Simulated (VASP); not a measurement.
VASP runs on AlN (wurtzite) share one base input (PBEsol GGA, plane waves, VASP's PBE PAW potentials (set 64)) and change the settings named in each case.

KPOINTS:
```
Automatic mesh
0
Gamma
7 7 4
0 0 0
```

INCAR:
```
# general
SYSTEM = AlN
PREC   = Accurate
ENCUT  = 700   # plane-wave cut-off (eV)
LREAL  = .FALSE.   # projection in real space or not
LASPH  = .TRUE.   # aspherical one-centre terms

# electronic loop
EDIFF  = 1E-7
NELM   = 100
ALGO   = Normal   # blocked Davidson

# smearing
ISMEAR = 0   # Gaussian
SIGMA  = 0.05   # width (eV)

# functional
GGA    = PS   # PBEsol

# ions
ISIF   = 2   # forces and stress, cell fixed

# output
LWAVE  = .FALSE.
LCHARG = .FALSE.
```

### POSCAR
```
AlN
1
    1.5550000000    -2.6933390000     0.0000000000
    1.5550000000     2.6933390000     0.0000000000
    0.0000000000     0.0000000000     4.9800000000
Al N
2 2
Direct
  0.6666670000   0.3333330000   0.5000000000
  0.3333330000   0.6666670000   0.0000000000
  0.6666670000   0.3333330000   0.8820000000
  0.3333330000   0.6666670000   0.3820000000
```

POTCAR, in this order: Al N (PBE.64 set). Program: vasp_std.

```tsv
change	P (GPa)	electronic steps
base run	0.50	14
LOPTICS = .TRUE., NBANDS = 9, NEDOS = 601	0.50	13
LOPTICS = .TRUE., NBANDS = 10, NEDOS = 601	0.50	14
LOPTICS = .TRUE., NBANDS = 12, NEDOS = 601	0.50	14
LOPTICS = .TRUE., NBANDS = 16, NEDOS = 601	0.50	14
LOPTICS = .TRUE., NBANDS = 24, NEDOS = 601	0.50	14
LOPTICS = .TRUE., NBANDS = 40, NEDOS = 601	0.50	13
LOPTICS = .TRUE., NBANDS = 72, NEDOS = 601	0.49	12
LOPTICS = .TRUE., NBANDS = 136, NEDOS = 601	0.49	13
```

The compound is AlN in the wurtzite structure. The cell was not relaxed at this level.
